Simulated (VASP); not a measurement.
Given:

```
PtTe2
1.0
    2.01500    -3.49008     0.00000
    2.01500     3.49008     0.00000
    0.00000     0.00000     5.22000
Te Pt
2 1
Direct
  0.33333   0.66667   0.25400
  0.66667   0.33333   0.74600
  0.00000   0.00000   0.00000
```

Method: PBE GGA, VASP's PBE PAW potentials (set 64) (plane waves; VASP). Numerical set-up: 400 eV cut-off, 8×8×6 Γ-centred mesh, first-order Methfessel-Paxton smearing of 0.10 eV, potentials Te Pt.

Question: Give the stress tensor in GPa (positive for a compressed cell).

Answer: 
```
6.03  0.00  0.00
0.00  6.03  0.00
0.00  0.00  4.70
```
The pressure is its mean diagonal, 5.59 GPa.

The compound is PtTe2 in the 1T layered structure. The cell was not relaxed at this level.
